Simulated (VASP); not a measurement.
These are PBE GGA, VASP's PBE PAW potentials (set 64) (plane waves; VASP) values and carry that method's errors.

The input files of a VASP run:

### INCAR
```
SYSTEM=Tb
PREC=Accurate; ENCUT=300; LREAL=.False.
LASPH=.True.
EDIFF=1E-6; NELM=100; ALGO=Normal
LMAXMIX=6
ISMEAR=0; SIGMA=0.1
GGA=PE
ISPIN=2
ISIF=2
LWAVE=.False.; LCHARG=.False.; LORBIT=11
```

### POSCAR
```
Tb
34.1835560
  0.1030274908   0.0000000000   0.0000000000
 -0.0515137454   0.0892244212   0.0000000000
  0.0000000000   0.0000000000   0.5000000000
Tb
6
direct
  0.6666670000   0.3333330000   0.9172400000
  0.3333330000   0.6666670000   0.0827600000
  0.3333330000   0.6666670000   0.4172400000
  0.6666670000   0.3333330000   0.5827600000
  0.0000000000   0.0000000000   0.2500000000
  0.0000000000   0.0000000000   0.7500000000
```

### KPOINTS
```
Automatic mesh
0
G
  6 6 1
0 0 0
```

POTCAR, in this order: Tb (PBE.64 set). Program: vasp_std. The INCAR's line for the spin-polarised start is left out here.

The resulting files:

**OSZICAR**
```
...
DAV:  12    -0.905887567570E+02    0.61393E+02   -0.16150E+01  4426   0.188E+01    0.175E+02
DAV:  13    -0.704991173981E+02    0.20090E+02   -0.88620E+00  4016   0.192E+01    0.117E+02
DAV:  14    -0.709399209710E+02   -0.44080E+00   -0.58682E+00  4254   0.104E+01    0.123E+02
DAV:  15    -0.660531710251E+02    0.48867E+01   -0.56821E+00  3180   0.191E+01    0.104E+02
DAV:  16    -0.598352166224E+02    0.62180E+01   -0.71911E+00  3836   0.280E+01    0.714E+01
DAV:  17    -0.566458082571E+02    0.31894E+01   -0.42727E+00  3762   0.870E+00    0.654E+01
DAV:  18    -0.563752884182E+02    0.27052E+00   -0.12424E+00  4066   0.497E+00    0.708E+01
DAV:  19    -0.554645955481E+02    0.91069E+00   -0.70587E-01  3538   0.437E+00    0.706E+01
DAV:  20    -0.556682624888E+02   -0.20367E+00   -0.68791E-01  3656   0.386E+00    0.696E+01
DAV:  21    -0.557432779075E+02   -0.75015E-01   -0.29167E-01  4172   0.204E+00    0.691E+01
DAV:  22    -0.555936834970E+02    0.14959E+00   -0.94142E-02  3896   0.174E+00    0.705E+01
DAV:  23    -0.560433312409E+02   -0.44965E+00   -0.10171E-01  3508   0.228E+00    0.706E+01
DAV:  24    -0.564909066633E+02   -0.44758E+00   -0.51334E-01  3494   0.477E+00    0.797E+01
DAV:  25    -0.564649944914E+02    0.25912E-01   -0.33071E-01  4014   0.312E+00    0.810E+01
DAV:  26    -0.566246641084E+02   -0.15967E+00   -0.93625E-02  3806   0.252E+00    0.844E+01
DAV:  27    -0.566238384554E+02    0.82565E-03   -0.26181E-02  4032   0.841E-01    0.846E+01
DAV:  28    -0.565759365213E+02    0.47902E-01   -0.54644E-02  3716   0.171E+00    0.843E+01
DAV:  29    -0.566879119036E+02   -0.11198E+00   -0.27372E-02  3604   0.255E+00    0.844E+01
DAV:  30    -0.565477878620E+02    0.14012E+00   -0.61669E-02  3656   0.253E+00    0.875E+01
DAV:  31    -0.564913746089E+02    0.56413E-01   -0.14180E-01  3880   0.271E+00    0.908E+01
DAV:  32    -0.564374550309E+02    0.53920E-01   -0.21614E-01  3648   0.237E+00    0.900E+01
DAV:  33    -0.565372366014E+02   -0.99782E-01   -0.18893E-02  3776   0.125E+00    0.892E+01
DAV:  34    -0.565325899549E+02    0.46466E-02   -0.20509E-02  3812   0.873E-01    0.878E+01
DAV:  35    -0.565589425111E+02   -0.26353E-01   -0.10393E-01  3414   0.144E+00    0.846E+01
DAV:  36    -0.565374202777E+02    0.21522E-01   -0.33211E-02  3932   0.168E+00    0.821E+01
DAV:  37    -0.565111184664E+02    0.26302E-01   -0.13546E-02  3838   0.107E+00    0.781E+01
DAV:  38    -0.565127155545E+02   -0.15971E-02   -0.65881E-03  4136   0.452E-01    0.767E+01
DAV:  39    -0.565079670084E+02    0.47485E-02   -0.23119E-03  4144   0.219E-01    0.765E+01
DAV:  40    -0.565027682765E+02    0.51987E-02   -0.27038E-04  4056   0.102E-01    0.766E+01
DAV:  41    -0.565084770758E+02   -0.57088E-02   -0.12927E-03  3962   0.185E-01    0.759E+01
DAV:  42    -0.565493766293E+02   -0.40900E-01   -0.28722E-03  3212   0.502E-01    0.746E+01
DAV:  43    -0.565910051978E+02   -0.41629E-01   -0.45543E-03  3666   0.894E-01    0.721E+01
DAV:  44    -0.566238691689E+02   -0.32864E-01   -0.33604E-03  3636   0.605E-01    0.708E+01
DAV:  45    -0.566123134113E+02    0.11556E-01   -0.15158E-03  3940   0.198E-01    0.707E+01
DAV:  46    -0.566406630022E+02   -0.28350E-01   -0.16949E-03  3636   0.621E-01    0.686E+01
DAV:  47    -0.567265215306E+02   -0.85859E-01   -0.11970E-02  3388   0.152E+00    0.627E+01
DAV:  48    -0.567755023211E+02   -0.48981E-01   -0.25653E-02  3518   0.160E+00    0.527E+01
DAV:  49    -0.568009878051E+02   -0.25485E-01   -0.15756E-02  3914   0.883E-01    0.485E+01
DAV:  50    -0.568312193116E+02   -0.30232E-01   -0.21990E-02  3660   0.249E+00    0.423E+01
DAV:  51    -0.564572781396E+02    0.37394E+00   -0.41202E-01  3590   0.159E+01    0.191E+01
DAV:  52    -0.564699607117E+02   -0.12683E-01   -0.15768E-01  3662   0.160E+00    0.209E+01
DAV:  53    -0.565396017300E+02   -0.69641E-01   -0.17087E-02  3936   0.820E-01    0.202E+01
DAV:  54    -0.566553789805E+02   -0.11578E+00   -0.56742E-02  3624   0.134E+00    0.202E+01
DAV:  55    -0.566474534358E+02    0.79255E-02   -0.74076E-03  4044   0.446E-01    0.202E+01
DAV:  56    -0.566912189662E+02   -0.43766E-01   -0.10234E+00  3264   0.670E+00    0.208E+01
DAV:  57    -0.566518532921E+02    0.39366E-01   -0.15223E-01  3746   0.441E+00    0.225E+01
DAV:  58    -0.565966318979E+02    0.55221E-01   -0.13260E-01  3642   0.318E+00    0.270E+01
DAV:  59    -0.565542022970E+02    0.42430E-01   -0.38728E-02  3778   0.129E+00    0.278E+01
DAV:  60    -0.565576913509E+02   -0.34891E-02   -0.92783E-03  4102   0.571E-01    0.282E+01
DAV:  61    -0.565576712255E+02    0.20125E-04   -0.21527E-02  3788   0.193E+00    0.283E+01
DAV:  62    -0.565490223430E+02    0.86489E-02   -0.25885E-02  3760   0.276E+00    0.273E+01
DAV:  63    -0.565551088842E+02   -0.60865E-02   -0.74701E-03  3792   0.809E-01    0.281E+01
DAV:  64    -0.565491380153E+02    0.59709E-02   -0.29571E-03  4164   0.366E-01    0.287E+01
DAV:  65    -0.564978305465E+02    0.51307E-01   -0.29209E-02  3550   0.216E+00    0.283E+01
DAV:  66    -0.565743039578E+02   -0.76473E-01   -0.68248E-02  3594   0.315E+00    0.288E+01
DAV:  67    -0.564739337006E+02    0.10037E+00   -0.36082E-02  3758   0.277E+00    0.300E+01
DAV:  68    -0.565139948125E+02   -0.40061E-01   -0.11077E-02  3718   0.113E+00    0.312E+01
DAV:  69    -0.565443623255E+02   -0.30368E-01   -0.68609E-03  4110   0.662E-01    0.319E+01
DAV:  70    -0.564633897692E+02    0.80973E-01   -0.55460E-02  3592   0.245E+00    0.304E+01
DAV:  71    -0.565611377983E+02   -0.97748E-01   -0.50449E-02  3810   0.241E+00    0.300E+01
DAV:  72    -0.565095669569E+02    0.51571E-01   -0.39835E-02  3828   0.314E+00    0.323E+01
DAV:  73    -0.565551582543E+02   -0.45591E-01   -0.22342E-02  3980   0.175E+00    0.342E+01
DAV:  74    -0.564870951689E+02    0.68063E-01   -0.14135E-01  3766   0.378E+00    0.378E+01
DAV:  75    -0.565291526264E+02   -0.42057E-01   -0.62016E-02  4142   0.245E+00    0.399E+01
DAV:  76    -0.565745561891E+02   -0.45404E-01   -0.28686E-02  4066   0.145E+00    0.390E+01
DAV:  77    -0.565426904842E+02    0.31866E-01   -0.14929E-02  4074   0.101E+00    0.373E+01
DAV:  78    -0.565366516857E+02    0.60388E-02   -0.12077E-02  3934   0.953E-01    0.336E+01
DAV:  79    -0.565603980534E+02   -0.23746E-01   -0.40826E-02  3678   0.179E+00    0.286E+01
DAV:  80    -0.565921748749E+02   -0.31777E-01   -0.50929E-02  4076   0.231E+00    0.245E+01
DAV:  81    -0.565450161080E+02    0.47159E-01   -0.38759E-01  3742   0.644E+00    0.111E+01
DAV:  82    -0.567569478844E+02   -0.21193E+00   -0.68964E-02  3600   0.172E+00    0.949E+00
DAV:  83    -0.567691735096E+02   -0.12226E-01   -0.12042E-02  4178   0.811E-01    0.848E+00
DAV:  84    -0.567800773920E+02   -0.10904E-01   -0.20599E-02  3994   0.144E+00    0.824E+00
DAV:  85    -0.567900026030E+02   -0.99252E-02   -0.89941E-03  4354   0.924E-01    0.770E+00
DAV:  86    -0.567512314810E+02    0.38771E-01   -0.74438E-02  3896   0.286E+00    0.619E+00
DAV:  87    -0.567798714641E+02   -0.28640E-01   -0.27773E-02  3850   0.165E+00    0.573E+00
DAV:  88    -0.567785137111E+02    0.13578E-02   -0.11429E-02  4090   0.104E+00    0.570E+00
DAV:  89    -0.568136965237E+02   -0.35183E-01   -0.13332E-02  3862   0.172E+00    0.569E+00
DAV:  90    -0.568052189603E+02    0.84776E-02   -0.12209E-02  4042   0.106E+00    0.445E+00
DAV:  91    -0.568042803834E+02    0.93858E-03   -0.71622E-03  4326   0.740E-01    0.373E+00
DAV:  92    -0.568102111605E+02   -0.59308E-02   -0.35470E-03  3850   0.753E-01    0.364E+00
DAV:  93    -0.568102587201E+02   -0.47560E-04   -0.15646E-03  4222   0.182E-01    0.362E+00
DAV:  94    -0.568096407559E+02    0.61796E-03   -0.20918E-04  3806   0.171E-01    0.351E+00
DAV:  95    -0.568097910616E+02   -0.15031E-03   -0.26375E-04  3924   0.188E-01    0.326E+00
DAV:  96    -0.568152741328E+02   -0.54831E-02   -0.12290E-02  3680   0.174E+00    0.254E+00
DAV:  97    -0.568155776187E+02   -0.30349E-03   -0.85910E-03  3558   0.130E+00    0.258E+00
DAV:  98    -0.568096892462E+02    0.58884E-02   -0.21691E-03  3698   0.600E-01    0.221E+00
DAV:  99    -0.568122293001E+02   -0.25401E-02   -0.98052E-04  3994   0.444E-01    0.224E+00
DAV: 100    -0.568138444007E+02   -0.16151E-02   -0.81354E-04  4076   0.297E-01
   1 F= -.56813844E+02 E0= -.56749042E+02  d E =-.129604E+00  mag=    34.6994
```

### OUTCAR
```
------------------------ aborting loop EDIFF was not reached (unconverged)  ----------------------------
  FORCE on cell =-STRESS in cart. coord.  units (eV):
  Direction    XX          YY          ZZ          XY          YZ          ZX
  --------------------------------------------------------------------------------------
  Total       -2.1131175     -2.1131173      0.4525519      0.0000000     -0.0000000      0.0000000
  in kB      -18.4406251    -18.4406238      3.9493028      0.0000000     -0.0000000      0.0000000
  external PRESSURE =     -10.9773154 kB  Pullay stress =       0.0000000 kB
  volume of cell :      183.59
      direct lattice vectors                 reciprocal lattice vectors
     3.521846000  0.000000000  0.000000000     0.283942001  0.163933996  0.000000000
    -1.760923000  3.050008000  0.000000000     0.000000000  0.327867992  0.000000000
     0.000000000  0.000000000 17.091778000     0.000000000  0.000000000  0.058507664
 POSITION                                       TOTAL-FORCE (eV/Angst)
 -----------------------------------------------------------------------------------
      1.76092      1.01667     15.67726        -0.000000      0.000000     -0.051042
     -0.00000      2.03334      1.41452        -0.000000     -0.000000      0.051042
     -0.00000      2.03334      7.13137         0.000000     -0.000000     -0.051042
      1.76092      1.01667      9.96040        -0.000000      0.000000      0.051042
      0.00000      0.00000      4.27294         0.000000     -0.000000     -0.000000
      0.00000      0.00000     12.81883         0.000000     -0.000000     -0.000000
 -----------------------------------------------------------------------------------
    total drift:                               -0.000000      0.000000      0.000000
  FREE ENERGIE OF THE ION-ELECTRON SYSTEM (eV)
  ---------------------------------------------------
  free  energy   TOTEN  =       -56.8138444007 eV

  energy  without entropy=      -56.6842402875  energy(sigma->0) =      -56.74904234

 total charge

# of ion       s       p       d       f       tot
--------------------------------------------------
    1        2.089   5.573   0.535   8.148  16.345
    2        2.089   5.573   0.535   8.148  16.345
    3        2.089   5.573   0.535   8.148  16.345
    4        2.089   5.573   0.535   8.148  16.345
    5        2.089   5.577   0.520   8.085  16.272
    6        2.089   5.577   0.520   8.085  16.272
--------------------------------------------------
tot         12.534  33.446   3.181  48.763  97.925

 magnetization (x)

# of ion       s       p       d       f       tot
--------------------------------------------------
    1        0.002  -0.044   0.065   5.653   5.676
    2        0.002  -0.044   0.065   5.653   5.676
    3        0.002  -0.044   0.065   5.653   5.676
    4        0.002  -0.044   0.065   5.653   5.676
    5        0.002  -0.044   0.049   5.715   5.722
    6        0.002  -0.044   0.049   5.715   5.722
--------------------------------------------------
tot          0.011  -0.262   0.356  34.043  34.147
```
(Selected blocks of OUTCAR.)

**stdout**
```
...
DAV:  81    -0.565450161080E+02    0.47159E-01   -0.38759E-01  3742   0.644E+00    0.111E+01
DAV:  82    -0.567569478844E+02   -0.21193E+00   -0.68964E-02  3600   0.172E+00    0.949E+00
DAV:  83    -0.567691735096E+02   -0.12226E-01   -0.12042E-02  4178   0.811E-01    0.848E+00
DAV:  84    -0.567800773920E+02   -0.10904E-01   -0.20599E-02  3994   0.144E+00    0.824E+00
DAV:  85    -0.567900026030E+02   -0.99252E-02   -0.89941E-03  4354   0.924E-01    0.770E+00
DAV:  86    -0.567512314810E+02    0.38771E-01   -0.74438E-02  3896   0.286E+00    0.619E+00
DAV:  87    -0.567798714641E+02   -0.28640E-01   -0.27773E-02  3850   0.165E+00    0.573E+00
DAV:  88    -0.567785137111E+02    0.13578E-02   -0.11429E-02  4090   0.104E+00    0.570E+00
DAV:  89    -0.568136965237E+02   -0.35183E-01   -0.13332E-02  3862   0.172E+00    0.569E+00
DAV:  90    -0.568052189603E+02    0.84776E-02   -0.12209E-02  4042   0.106E+00    0.445E+00
DAV:  91    -0.568042803834E+02    0.93858E-03   -0.71622E-03  4326   0.740E-01    0.373E+00
DAV:  92    -0.568102111605E+02   -0.59308E-02   -0.35470E-03  3850   0.753E-01    0.364E+00
DAV:  93    -0.568102587201E+02   -0.47560E-04   -0.15646E-03  4222   0.182E-01    0.362E+00
DAV:  94    -0.568096407559E+02    0.61796E-03   -0.20918E-04  3806   0.171E-01    0.351E+00
DAV:  95    -0.568097910616E+02   -0.15031E-03   -0.26375E-04  3924   0.188E-01    0.326E+00
DAV:  96    -0.568152741328E+02   -0.54831E-02   -0.12290E-02  3680   0.174E+00    0.254E+00
DAV:  97    -0.568155776187E+02   -0.30349E-03   -0.85910E-03  3558   0.130E+00    0.258E+00
DAV:  98    -0.568096892462E+02    0.58884E-02   -0.21691E-03  3698   0.600E-01    0.221E+00
DAV:  99    -0.568122293001E+02   -0.25401E-02   -0.98052E-04  3994   0.444E-01    0.224E+00
DAV: 100    -0.568138444007E+02   -0.16151E-02   -0.81354E-04  4076   0.297E-01

 -----------------------------------------------------------------------------
|                                                                             |
|           W    W    AA    RRRRR   N    N  II  N    N   GGGG   !!!           |
|           W    W   A  A   R    R  NN   N  II  NN   N  G    G  !!!           |
|           W    W  A    A  R    R  N N  N  II  N N  N  G       !!!           |
|           W WW W  AAAAAA  RRRRR   N  N N  II  N  N N  G  GGG   !            |
|           WW  WW  A    A  R   R   N   NN  II  N   NN  G    G                |
|           W    W  A    A  R    R  N    N  II  N    N   GGGG   !!!           |
|                                                                             |
|     The electronic self-consistency was not achieved in the given           |
|     number of steps (NELM). The forces and other quantities evaluated       |
|     might not be reliable so examine the results carefully. If you find     |
|     spurious results, we suggest increasing NELM, if you were close to      |
|     convergence or switching to a different ALGO or adjusting the           |
|     density mixing parameters otherwise.                                    |
|                                                                             |
 -----------------------------------------------------------------------------

   1 F= -.56813844E+02 E0= -.56749042E+02  d E =-.129604E+00  mag=    34.6994
```

The run did not converge; its last values are not results.

At this cut-off the stress carries a Pulay error, which pulls relaxed volumes low. The run has a spin-polarised start.

The structure comes from a computed database's Tb entry; how it stands against other phases isn't given here. The cell was not relaxed at this level. The k-mesh is coarse (spacing up to 0.37 per Å, 2π included), so the numbers may not be converged in it.
